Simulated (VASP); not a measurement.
# ZnCoF6 (P1) in VASP: single point with r2SCAN+U

Aim: the single point of ZnCoF6 with r2SCAN+U.

Program: VASP 6.6.1. These are calculated values, not measurements. Logs are shortened: lines on timing, memory, paths and dates and some standing lists are left out, and cuts for length are marked.

## (1) The cell of the first run

The typed cell holds 8 atoms: a = 4.920 Å, b = 4.991 Å, c = 5.226 Å, α = 117.19°, β = 117.60°, γ = 61.50°.

## (2) Single point, r2SCAN+U

POSCAR reads:

```
ZnCoF6
1.0
    2.4986660000      4.2382660000      0.0067960000
   -2.5693350000      4.2790670000      0.0318010000
    0.0004260000     -2.8184980000      4.4012550000
Co F Zn
1 6 1
Direct
    0.9839470000      0.9925180000      0.0139190000
    0.2102820000      0.6612860000      0.7482850000
    0.8548470000      0.2626580000      0.7483100000
    0.6731390000      0.8619480000      0.7407980000
    0.7893470000      0.3569840000      0.2574510000
    0.1767490000      0.7505520000      0.2533430000
    0.3663040000      0.1537360000      0.2527790000
    0.5085880000      0.5023630000      0.4952440000
```

INCAR.step1 reads:

```
PREC     = Accurate       # precision mode
ENCUT    = 520            # plane-wave cutoff, eV
ISMEAR   = -1             # smearing method
SIGMA    = 0.0157         # smearing width, eV
LREAL    = F              # projectors in reciprocal space
LASPH    = T              # aspherical terms in the spheres
NELM     = 150            # most SCF steps
LMAXMIX  = 4              # l up to which the mixer works
LDAU     = T              # DFT+U
LDAUTYPE = 1            
LDAUL    = 2 -1 -1        # shell
LDAUU    = 3.47 0 0       # U, eV
LDAUJ    = 0.63 0 0     
NBANDS   = 42             # bands
GGA      = PE             # functional
ALGO     = Normal         # electronic algorithm
EDIFF    = 1E-4           # SCF threshold, eV
LWAVE    = T              # write WAVECAR
LCHARG   = F              # write CHGCAR
```

INCAR.step2 reads:

```
PREC     = Accurate       # precision mode
ENCUT    = 520            # plane-wave cutoff, eV
EDIFF    = 1E-7           # SCF threshold, eV
ISMEAR   = -1             # smearing method
SIGMA    = 0.0157         # smearing width, eV
LREAL    = F              # projectors in reciprocal space
LASPH    = T              # aspherical terms in the spheres
NELM     = 150            # most SCF steps
ALGO     = Normal         # electronic algorithm
ISIF     = 2              # what is computed and relaxed
LWAVE    = F              # write WAVECAR
LCHARG   = T              # write CHGCAR
LMAXMIX  = 4              # l up to which the mixer works
LDAU     = T              # DFT+U
LDAUTYPE = 1            
LDAUL    = 2 -1 -1        # shell
LDAUU    = 3.47 0 0       # U, eV
LDAUJ    = 0.63 0 0     
LDAUPRINT= 1            
METAGGA  = R2SCAN         # meta-GGA
LMIXTAU  = T            
LELF     = T              # ELF
LVHAR    = T            
NBANDS   = 42             # bands
ISTART   = 1
```

KPOINTS reads:

```
Automatic mesh
0
Gamma
  5 4 4
  0.5 0 0
```

Potentials or basis: VASP PAW PBE potentials, release 64 (Co, F, Zn).

On the command line:

```
cat potpaw_PBE.64/Co/POTCAR potpaw_PBE.64/F/POTCAR potpaw_PBE.64/Zn/POTCAR > POTCAR
cp INCAR.step1 INCAR
mpirun -np 1 vasp_std > vasp.out
cp INCAR.step2 INCAR
mpirun -np 1 vasp_std > vasp.out
```

OUTCAR:

```text
PREC = Accurate
   ENCUT = 520
   EDIFF = 1E-7
   ISMEAR = -1
   LREAL = F
   LASPH = T
   NELM = 150
   ISIF = 2
   METAGGA = R2SCAN
   ISTART = 1

 ion  position               nearest neighbor table
   1  0.984  0.993  0.014-   4 1.70   6 1.76   5 1.79   2 1.87   7 2.02   3 2.06
   2  0.210  0.661  0.748-   1 1.87   8 2.06
   3  0.855  0.263  0.748-   8 1.87   1 2.06
   4  0.673  0.862  0.741-   1 1.70   8 1.96
   5  0.789  0.357  0.257-   1 1.79   8 1.95
   6  0.177  0.751  0.253-   1 1.76   8 1.84
   7  0.366  0.154  0.253-   8 1.86   1 2.02
   8  0.509  0.502  0.495-   6 1.84   7 1.86   3 1.87   5 1.95   4 1.96   2 2.06

  LATTYP: Found a triclinic cell.
 ALAT       =     4.9912832054
 B/A-ratio  =     1.0154156178
 C/A-ratio  =     1.0471001095
 COS(alpha) =     0.0002681593
 COS(beta)  =     0.4570087754
 COS(gamma) =     0.5216745365

  Lattice vectors:

 A1 = (   2.5693350000,  -4.2790670000,  -0.0318010000)
 A2 = (   5.0680010000,  -0.0408010000,  -0.0250050000)
 A3 = (   0.0004260000,  -2.8184980000,   4.4012550000)

Analysis of symmetry for initial positions (statically):
=====================================================================
 Subroutine PRICEL returns:
 Original cell was already a primitive cell.

 Routine SETGRP: Setting up the symmetry group for a
 triclinic supercell.

 Subroutine GETGRP returns: Found  1 space group operations
 (whereof  1 operations were pure point group operations)
 out of a pool of  2 trial point group operations.

The static configuration has the point symmetry C_1 .

Analysis of symmetry for dynamics (positions and initial velocities):
=====================================================================
 Subroutine PRICEL returns:
 Original cell was already a primitive cell.

 Routine SETGRP: Setting up the symmetry group for a
 triclinic supercell.

 Subroutine GETGRP returns: Found  1 space group operations
 (whereof  1 operations were pure point group operations)
 out of a pool of  2 trial point group operations.

The dynamic configuration has the point symmetry C_1 .

 Subroutine INISYM returns: Found  1 space group operations
 (whereof  1 operations are pure point group operations),
 and found     1 'primitive' translations

----------------------------------------------------------------------------------------

                                     Primitive cell

  volume of cell :      95.2588

  direct lattice vectors                    reciprocal lattice vectors
     2.498666000  4.238266000  0.006796000     0.198647153  0.118711427  0.076001799
    -2.569335000  4.279067000  0.031801000    -0.196022177  0.115446126  0.073948949
     0.000426000 -2.818498000  4.401255000     0.001109614 -0.001017452  0.226556253

  length of vectors
     4.919987465  4.991283205  5.226373191     0.243576205  0.239209007  0.226561255

  position of ions in fractional coordinates (direct lattice)
     0.983947000  0.992518000  0.013919000
     0.210282000  0.661286000  0.748285000
     0.854847000  0.262658000  0.748310000
     0.673139000  0.861948000  0.740798000
     0.789347000  0.356984000  0.257451000
     0.176749000  0.750552000  0.253343000
     0.366304000  0.153736000  0.252779000
     0.508588000  0.502363000  0.495244000

  ion indices of the primitive-cell ions
   primitive index   ion index
                 1           1
                 2           2
                 3           3
                 4           4
                 5           5
[... 65 lines left out ...]
 SYSTEM =  unknown system
   PREC   = accura    normal or accurate (medium, high low for compatibility)
   ISTART =      1    job   : 0-new  1-cont  2-samecut
   ICHARG =      0    charge: 1-file 2-atom 10-const
   ISPIN  =      1    spin polarized calculation?
   LNONCOLLINEAR =      F non collinear calculations
   LSORBIT =      F    spin-orbit coupling
   LASPH  =      T    aspherical Exc in radial PAW
   ENCUT  =  520.0 eV  38.22 Ry    6.18 a.u.   9.15  9.28  9.72*2*pi/ulx,y,z
   NELM   =    150;   NELMIN=  2; NELMDL=  0     # of ELM steps
   EDIFF  = 0.1E-06   stopping-criterion for ELM
   LREAL  =      F    real-space projection
   EDIFFG = 0.1E-05   stopping-criterion for IOM
   NSW    =      0    number of steps for IOM
   IBRION =     -1    ionic relax: 0-MD 1-quasi-New 2-CG
   NFREE  =      0    steps in history (QN), initial steepest desc. (CG)
   ISIF   =      2    stress and relaxation
   ISYM   =      2    0-nonsym 1-usesym 2-fastsym
   POTIM  = 0.5000    time-step for ionic-motion
   TEBEG  =    0.0;   TEEND  =   0.0 temperature during run
   PSTRESS=    0.0 pullay stress
   NELECT =      63.0000    total number of electrons
   NUPDOWN=      -1.0000    fix difference up-down
   EMIN   =  10.00;   EMAX   =-10.00  energy-range for DOS
   EFERMI =   0.00;   METHOD = LEGACY
   ISMEAR =    -1;   SIGMA  =   0.02  broadening in eV -4-tet -1-fermi 0-gaus
   EFERMI_NEDOS =   21; number of points for ismear=-14 and -15
   IALGO  =     38    algorithm
   IMIX   =      4    mixing-type and parameters
     AMIX     =   0.40;   BMIX     =  1.00
     AMIX_MAG =   1.60;   BMIX_MAG =  1.00
  volume/ion in A,a.u.               =      11.91        80.35
  Fermi-wavevector in a.u.,A,eV,Ry     =   1.426330  2.695372 27.679916  2.034416
  Thomas-Fermi vector in A             =   2.546618
   LORBIT       =      0    0 simple, 1 ext, 2 COOP (PROOUT), +10 PAW based schemes
 LDA+U is selected, type is set to LDAUTYPE =  1
   angular momentum for each species LDAUL =     2   -1   -1
   U (eV)           for each species LDAUU =   3.5  0.0  0.0
   J (eV)           for each species LDAUJ =   0.6  0.0  0.0
   METAGGA = R2SCAN    functional components
   LHFCALC =     F    Hartree Fock is set to
   AEXX    =    0.0000 exact exchange contribution
   IVDW    =     0    specifies the selected vdW correction
   LEPSILON=     F    determine dielectric tensor
   LRPA    =     F    only Hartree local field effects (RPA)
 non-spin polarized calculation
  energy-cutoff  :      520.00
  volume of cell :       95.26
 maximum number of plane-waves:      2588
 NGX is ok and might be reduce to    40
   NGX = 19   NGY = 19   NGZ = 19

atom =   1  type =  1  l = 2

 onsite density matrix

spin component  1

  0.7575 -0.2079  0.0059  0.1733  0.0653
 -0.2079  0.5605 -0.0622  0.0100  0.1432
  0.0059 -0.0622  0.9568 -0.0039 -0.0215
  0.1733  0.0100 -0.0039  0.5196  0.1967
  0.0653  0.1432 -0.0215  0.1967  0.7619

spin component  2

  0.7575 -0.2079  0.0059  0.1733  0.0653
 -0.2079  0.5605 -0.0622  0.0100  0.1432
  0.0059 -0.0622  0.9568 -0.0039 -0.0215
  0.1733  0.0100 -0.0039  0.5196  0.1967
  0.0653  0.1432 -0.0215  0.1967  0.7619

 occupancies and eigenvectors

  o =  0.3496  v = -0.5526 -0.5994 -0.0517  0.5765  0.0179  0.0000  0.0000  0.0000  0.0000  0.0000      0.0000  0.0000  0.0000  0.0000  0.0000  0.0000  0.0000  0.0000  0.0000  0.0000
  o =  0.3496  v =  0.0000  0.0000  0.0000  0.0000  0.0000 -0.5526 -0.5994 -0.0517  0.5765  0.0179      0.0000  0.0000  0.0000  0.0000  0.0000  0.0000  0.0000  0.0000  0.0000  0.0000
  o =  0.3840  v =  0.0860  0.5229  0.0398  0.6466 -0.5473  0.0000  0.0000  0.0000  0.0000  0.0000      0.0000  0.0000  0.0000  0.0000  0.0000  0.0000  0.0000  0.0000  0.0000  0.0000
  o =  0.3840  v =  0.0000  0.0000  0.0000  0.0000  0.0000  0.0860  0.5229  0.0398  0.6466 -0.5473      0.0000  0.0000  0.0000  0.0000  0.0000  0.0000  0.0000  0.0000  0.0000  0.0000
  o =  0.8564  v =  0.0000  0.0000  0.0000  0.0000  0.0000 -0.4496  0.4982  0.4613  0.1107  0.5697      0.0000  0.0000  0.0000  0.0000  0.0000  0.0000  0.0000  0.0000  0.0000  0.0000
  o =  0.8564  v = -0.4496  0.4982  0.4613  0.1107  0.5697  0.0000  0.0000  0.0000  0.0000  0.0000      0.0000  0.0000  0.0000  0.0000  0.0000  0.0000  0.0000  0.0000  0.0000  0.0000
  o =  0.9787  v = -0.6930  0.1907 -0.1657 -0.4656 -0.4890  0.0000  0.0000  0.0000  0.0000  0.0000      0.0000  0.0000  0.0000  0.0000  0.0000  0.0000  0.0000  0.0000  0.0000  0.0000
  o =  0.9787  v =  0.0000  0.0000  0.0000  0.0000  0.0000 -0.6930  0.1907 -0.1657 -0.4656 -0.4890      0.0000  0.0000  0.0000  0.0000  0.0000  0.0000  0.0000  0.0000  0.0000  0.0000
  o =  0.9877  v =  0.0000  0.0000  0.0000  0.0000  0.0000 -0.0697  0.2877 -0.8692  0.1428  0.3695      0.0000  0.0000  0.0000  0.0000  0.0000  0.0000  0.0000  0.0000  0.0000  0.0000
  o =  0.9877  v = -0.0697  0.2877 -0.8692  0.1428  0.3695  0.0000  0.0000  0.0000  0.0000  0.0000      0.0000  0.0000  0.0000  0.0000  0.0000  0.0000  0.0000  0.0000  0.0000  0.0000

 number of electron      62.9999990 magnetization

 Free energy of the ion-electron system (eV)
  ---------------------------------------------------
  ext. energy  EPLUGINS =         0.00000000
  ---------------------------------------------------
  free energy    TOTEN  =       -53.82462926 eV

  energy without entropy =      -53.81440997  energy(sigma->0) =      -53.81951962

 E-fermi :  -2.3920     XC(G=0): -10.3052

 val. band max:       -2.3986300668   @ k =   0.3000   0.2500   0.5000
 cond. band min:      -2.3903513692   @ k =   0.5000  -0.2500   0.2500
 fundamental gap:      0.0082786976
 Fermi energy:        -2.3919794737

 k-point     1 :       0.1000    0.0000    0.0000
  band No.  band energies     occupation
      1     -25.6573      2.00000
      2     -25.1670      2.00000
      3     -24.7772      2.00000
      4     -24.0508      2.00000
      5     -23.8420      2.00000
      6     -23.7735      2.00000
[... 1069 lines left out ...]
     41      13.9771      0.00000
     42      14.9659      0.00000

 [... further k-points ...]

------------------------ aborting loop because EDIFF is reached ----------------------------------------

  FORCE on cell =-STRESS in cart. coord.  units (eV):
  Direction    XX          YY          ZZ          XY          YZ          ZX
  --------------------------------------------------------------------------------------
  -------------------------------------------------------------------------------------
  Total        1.5186283      1.2729324      0.4318300      0.7146432      1.2540814      1.4009213
  in kB       25.5421126     21.4097035      7.2630347     12.0197270     21.0926459     23.5623755
  external PRESSURE =      18.0716170 kB  Pullay stress =       0.0000000 kB

 VOLUME and BASIS-vectors are now :
 -----------------------------------------------------------------------------
  energy-cutoff  :      520.00
  volume of cell :       95.26
      direct lattice vectors                 reciprocal lattice vectors
     2.498666000  4.238266000  0.006796000     0.198647153  0.118711427  0.076001799
    -2.569335000  4.279067000  0.031801000    -0.196022177  0.115446126  0.073948949
     0.000426000 -2.818498000  4.401255000     0.001109614 -0.001017452  0.226556253

 POSITION                                       TOTAL-FORCE (eV/Angst)
 -----------------------------------------------------------------------------------
     -0.09155      8.37805      0.09951         0.807266      4.926686     -0.330364
     -1.17332      1.61188      3.31585        -0.106535      0.246691      0.710503
      1.46144      2.63789      3.30767         1.102508     -0.845292      1.303076
     -0.53237      4.45334      3.29243        -1.186253     -1.433433     -0.442468
      1.05521      4.14740      1.14982         0.311606     -0.209260     -0.472524
     -1.48667      3.24672      1.14010        -1.317659     -0.309269     -0.527741
      0.52038      1.49788      1.11992         0.169648     -1.789240     -1.435854
     -0.01974      2.90933      2.19913         0.219420     -0.586883      1.195371
 -----------------------------------------------------------------------------------
    total drift:                                0.009446     -0.011752     -0.013545

  FREE ENERGIE OF THE ION-ELECTRON SYSTEM (eV)
  ---------------------------------------------------
  free  energy   TOTEN  =       -53.8246292634 eV

  energy  without entropy=      -53.8144099723  energy(sigma->0) =      -53.81951962
```

It took 17 min on 1 thread of Intel Xeon Platinum 8559C (Emerald Rapids), shared host; peak memory 0.35 GiB.

Results:

```
Free energy            : -53.8246 eV
Pressure               : 1.8 GPa
Largest force          : 5.003 eV/Å
Band gap on the k mesh : zero (an odd number of electrons rules out a gap without spin polarisation)
```

Forces on the atoms (eV/Å):
```
Co   0.807  4.927 -0.330
F   -0.107  0.247  0.711
F    1.103 -0.845  1.303
F   -1.186 -1.433 -0.442
F    0.312 -0.209 -0.473
F   -1.318 -0.309 -0.528
F    0.170 -1.789 -1.436
Zn   0.219 -0.587  1.195
```

Levels at points of the mesh, in eV from the Fermi level:
```csv
k point,band 29,band 30,band 31,band 32,band 33,band 34
"(0.50, 0.00, 0.00)",-0.46,-0.45,-0.14,0.15,2.65,3.15
"(0.50, 0.50, 0.00)",-0.46,-0.41,-0.23,0.05,2.53,3.36
"(0.50, 0.00, 0.50)",-0.44,-0.40,-0.10,-0.04,2.75,3.17
"(0.50, 0.50, 0.50)",-0.54,-0.42,-0.18,0.02,2.78,3.09
```

Eigenvalues of the final occupation matrices:
```tsv
site	spin	trace	eigenvalues
site 1 d	1	3.56	0.35 0.38 0.86 0.98 0.99
site 1 d	2	3.56	0.35 0.38 0.86 0.98 0.99
```

Caveat: the k points lie up to 0.38 Å⁻¹ apart, too coarse for converged energies and pressures of a metal; the PAW data sets were made with another functional, which shifts forces and pressure a little; an odd number of electrons without spin polarisation forces a metal; a magnetic or distorted state may lie lower; the run has no spin polarisation; U without spin polarisation on a metal has little footing. Spin polarisation is off, so any magnetic state and its effect on volume and gap are missing.
